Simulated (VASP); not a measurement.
# BaSnPt (P-6m2) in VASP: single point with PBE

Aim: the single point of BaSnPt with PBE.

Everything below comes from runs of VASP 6.6.1. Logs are shortened: lines on timing, memory, paths and dates and some standing lists are left out, and cuts for length are marked.

## Step 1: Starting point

It takes space group P-6m2 (No. 187, hexagonal). The conventional cell has a = 4.874 Å, b = 4.874 Å, c = 5.118 Å, α = 90.00°, β = 90.00°, γ = 120.00°. Around Ba (site symmetry -6m2) lie 6 Sn at 3.80 Å and 6 Pt at 3.80 Å. Sn (site symmetry -6m2) is surrounded by 3 Pt at 2.81 Å. Pt (site symmetry -6m2) has 3 Sn at 2.81 Å as nearest neighbours.

The cell was built by a generator and needn't be a form met in nature.

## Step 2: Single point, PBE

The input, INCAR:

```
PREC     = Accurate       # precision mode
ENCUT    = 520            # plane-wave cutoff, eV
EDIFF    = 1E-6           # SCF threshold, eV
ISMEAR   = 0              # smearing method
SIGMA    = 0.1            # smearing width, eV
LREAL    = F              # projectors in reciprocal space
LASPH    = T              # aspherical terms in the spheres
NELM     = 80             # most SCF steps
ALGO     = Fast           # electronic algorithm
ISIF     = 2              # what is computed and relaxed
LWAVE    = F              # write WAVECAR
LCHARG   = T              # write CHGCAR
GGA      = PE             # functional
LELF     = T              # ELF
LVHAR    = T            
NBANDS   = 24             # bands
```

The input, KPOINTS:

```
Automatic mesh
0
Gamma
  6 6 4
```

The input, POSCAR:

```
BaSnPt
1.0
    4.8743800000      0.0000000000      0.0000000000
   -2.4371900000      4.2213400000      0.0000000000
    0.0000000000      0.0000000000      5.1181000000
Ba Sn Pt
1 1 1
Direct
    0.0000000000      0.0000000000      0.0000000000
    0.3333333300      0.6666666700      0.5000000000
    0.6666666700      0.3333333300      0.5000000000
```

Potentials or basis: VASP PAW PBE potentials, release 64 (Ba_sv, Sn_d, Pt).

The run is started by

```bash
$ cat potpaw_PBE.64/Ba_sv/POTCAR potpaw_PBE.64/Sn_d/POTCAR potpaw_PBE.64/Pt/POTCAR > POTCAR
$ mpirun -np 1 vasp_std > vasp.out
```

OUTCAR:

```text
PREC = Accurate
   ENCUT = 520
   EDIFF = 1E-6
   ISMEAR = 0
   LREAL = F
   LASPH = T
   NELM = 80
   ISIF = 2
   GGA = PE

 ion  position               nearest neighbor table
   1  0.000  0.000  0.000-   2 3.80   3 3.80   2 3.80   3 3.80   3 3.80   3 3.80   2 3.80   2 3.80
                             3 3.80   3 3.80   2 3.80   2 3.80
   2  0.333  0.667  0.500-   3 2.81   3 2.81   3 2.81   1 3.80   1 3.80   1 3.80   1 3.80   1 3.80
                             1 3.80
   3  0.667  0.333  0.500-   2 2.81   2 2.81   2 2.81   1 3.80   1 3.80   1 3.80   1 3.80   1 3.80
                             1 3.80

  LATTYP: Found a hexagonal cell.
 ALAT       =     4.8743800000
 C/A-ratio  =     1.0500002052

  Lattice vectors:

 A1 = (   4.8743800000,   0.0000000000,   0.0000000000)
 A2 = (  -2.4371900000,   4.2213400000,   0.0000000000)
 A3 = (   0.0000000000,   0.0000000000,   5.1181000000)

Analysis of symmetry for initial positions (statically):
=====================================================================
 Subroutine PRICEL returns:
 Original cell was already a primitive cell.

 Routine SETGRP: Setting up the symmetry group for a
 hexagonal supercell.

 Subroutine GETGRP returns: Found 12 space group operations
 (whereof 12 operations were pure point group operations)
 out of a pool of 24 trial point group operations.

The static configuration has the point symmetry D_3h.

Analysis of symmetry for dynamics (positions and initial velocities):
=====================================================================
 Subroutine PRICEL returns:
 Original cell was already a primitive cell.

 Routine SETGRP: Setting up the symmetry group for a
 hexagonal supercell.

 Subroutine GETGRP returns: Found 12 space group operations
 (whereof 12 operations were pure point group operations)
 out of a pool of 24 trial point group operations.

The dynamic configuration has the point symmetry D_3h.

 Subroutine INISYM returns: Found 12 space group operations
 (whereof 12 operations are pure point group operations),
 and found     1 'primitive' translations

----------------------------------------------------------------------------------------

                                     Primitive cell

  volume of cell :     105.3122

[... 81 lines left out ...]
   LNONCOLLINEAR =      F non collinear calculations
   LSORBIT =      F    spin-orbit coupling
   LASPH  =      T    aspherical Exc in radial PAW
   ENCUT  =  520.0 eV  38.22 Ry    6.18 a.u.   9.06  9.06  9.52*2*pi/ulx,y,z
   NELM   =     80;   NELMIN=  2; NELMDL= -5     # of ELM steps
   EDIFF  = 0.1E-05   stopping-criterion for ELM
   LREAL  =      F    real-space projection
   EDIFFG = 0.1E-04   stopping-criterion for IOM
   NSW    =      0    number of steps for IOM
   IBRION =     -1    ionic relax: 0-MD 1-quasi-New 2-CG
   NFREE  =      0    steps in history (QN), initial steepest desc. (CG)
   ISIF   =      2    stress and relaxation
   ISYM   =      2    0-nonsym 1-usesym 2-fastsym
   POTIM  = 0.5000    time-step for ionic-motion
   TEBEG  =    0.0;   TEEND  =   0.0 temperature during run
   PSTRESS=    0.0 pullay stress
   NELECT =      34.0000    total number of electrons
   NUPDOWN=      -1.0000    fix difference up-down
   EMIN   =  10.00;   EMAX   =-10.00  energy-range for DOS
   EFERMI =   0.00;   METHOD = LEGACY
   ISMEAR =     0;   SIGMA  =   0.10  broadening in eV -4-tet -1-fermi 0-gaus
   EFERMI_NEDOS =   21; number of points for ismear=-14 and -15
   IALGO  =     68    algorithm
   IMIX   =      4    mixing-type and parameters
     AMIX     =   0.40;   BMIX     =  1.00
     AMIX_MAG =   1.60;   BMIX_MAG =  1.00
  volume/ion in A,a.u.               =      35.10       236.89
  Fermi-wavevector in a.u.,A,eV,Ry     =   1.123074  2.122302 17.160958  1.261295
  Thomas-Fermi vector in A             =   2.259738
   LORBIT       =      0    0 simple, 1 ext, 2 COOP (PROOUT), +10 PAW based schemes
   GGA     = PE    functional components
   LHFCALC =     F    Hartree Fock is set to
   AEXX    =    0.0000 exact exchange contribution
   IVDW    =     0    specifies the selected vdW correction
   LEPSILON=     F    determine dielectric tensor
   LRPA    =     F    only Hartree local field effects (RPA)
 non-spin polarized calculation
 RMM-DIIS sequential band-by-band and
 Gauss-broadening in eV      SIGMA  =   0.10
  energy-cutoff  :      520.00
  volume of cell :      105.31
 maximum number of plane-waves:      2883
   NGX = 19   NGY = 19   NGZ = 19

 number of electron      34.0000000 magnetization

 Free energy of the ion-electron system (eV)
  ---------------------------------------------------
  ext. energy  EPLUGINS =         0.00000000
  ---------------------------------------------------
  free energy    TOTEN  =       -13.79374545 eV

  energy without entropy =      -13.77768316  energy(sigma->0) =      -13.78571430

 E-fermi :   3.9825     XC(G=0):  -9.0620

 val. band max:        3.9769000878   @ k =   0.3333   0.0000   0.5000
 cond. band min:       4.0214096715   @ k =   0.1667   0.0000   0.5000
 fundamental gap:      0.0445095837
 Fermi energy:         3.9825390244

 k-point     1 :       0.0000    0.0000    0.0000
  band No.  band energies     occupation
      1     -24.2116      2.00000
      2     -17.0778      2.00000
      3     -17.0452      2.00000
      4     -17.0452      2.00000
      5     -16.9833      2.00000
      6     -16.9833      2.00000
[... 556 lines left out ...]
     23       8.5295      0.00000
     24       9.2985      0.00000

------------------------ aborting loop because EDIFF is reached ----------------------------------------

  FORCE on cell =-STRESS in cart. coord.  units (eV):
  Direction    XX          YY          ZZ          XY          YZ          ZX
  --------------------------------------------------------------------------------------
  -------------------------------------------------------------------------------------
  Total       -4.0610556     -4.0610615     -2.6140109      0.0000000      0.0000000     -0.0000000
  in kB      -61.7832899    -61.7833804    -39.7685263      0.0000000      0.0000000     -0.0000000
  external PRESSURE =     -54.4450656 kB  Pullay stress =       0.0000000 kB

 VOLUME and BASIS-vectors are now :
 -----------------------------------------------------------------------------
  energy-cutoff  :      520.00
  volume of cell :      105.31
      direct lattice vectors                 reciprocal lattice vectors
     4.874380000  0.000000000  0.000000000     0.205154297  0.118445802  0.000000000
    -2.437190000  4.221340000  0.000000000     0.000000000  0.236891603  0.000000000
     0.000000000  0.000000000  5.118100000     0.000000000  0.000000000  0.195385006

 POSITION                                       TOTAL-FORCE (eV/Angst)
 -----------------------------------------------------------------------------------
      0.00000      0.00000      0.00000         0.000000      0.000000      0.000000
     -0.00000      2.81423      2.55905        -0.000000     -0.000000      0.000000
      2.43719      1.40711      2.55905         0.000000      0.000000      0.000000
 -----------------------------------------------------------------------------------
    total drift:                                0.000005     -0.000001     -0.000000

  FREE ENERGIE OF THE ION-ELECTRON SYSTEM (eV)
  ---------------------------------------------------
  free  energy   TOTEN  =       -13.7937454454 eV

  energy  without entropy=      -13.7776831555  energy(sigma->0) =      -13.78571430
```

OSZICAR:

```text
N       E                     dE             d eps       ncg     rms          rms(c)
DAV:   1     0.298213668578E+03    0.29821E+03   -0.15808E+04  1008   0.157E+03
DAV:   2     0.152002243806E+02   -0.28301E+03   -0.26862E+03  1136   0.425E+02
DAV:   3    -0.129633606937E+02   -0.28164E+02   -0.27481E+02  1264   0.118E+02
[... 15 lines left out ...]
RMM:  19    -0.137937411065E+02   -0.23426E-05   -0.24352E-05  1012   0.139E-02    0.161E-03
RMM:  20    -0.137937428962E+02   -0.17897E-05   -0.18918E-05   959   0.122E-02    0.149E-03
RMM:  21    -0.137937439377E+02   -0.10414E-05   -0.12068E-05   947   0.116E-02    0.137E-03
RMM:  22    -0.137937448093E+02   -0.87163E-06   -0.10521E-05   876   0.109E-02    0.138E-03
RMM:  23    -0.137937454454E+02   -0.63607E-06   -0.86069E-06   822   0.997E-03
   1 F= -.13793745E+02 E0= -.13785714E+02  d E =-.160623E-01
```

Wall time 62 s (1 thread of Intel Xeon Platinum 8488C (Sapphire Rapids), shared host); peak memory 0.26 GiB.

What came out:

```
Free energy            : -13.7937 eV
Pressure               : -5.4 GPa
Band gap on the k mesh : none (metal or under the smearing width)
```

Stress tensor (GPa, compression positive):
```
-6.18  0.00  0.00
 0.00 -6.18  0.00
 0.00  0.00 -3.98
```

Levels at points of the mesh, in eV from the Fermi level:
```csv
k point,band 15,band 16,band 17,band 18,band 19,band 20
"(0.00, 0.00, 0.00)",-2.03,-0.01,0.96,1.11,1.11,1.77
"(0.50, 0.00, 0.00)",-2.12,-2.09,0.21,0.33,1.36,3.49
"(0.00, 0.00, 0.50)",-2.11,-1.73,1.87,2.35,2.35,2.81
"(0.50, 0.00, 0.50)",-2.00,-1.77,-0.54,-0.19,0.71,3.45
```

The run has no spin-orbit coupling, so splittings on Ba, Pt are missing.
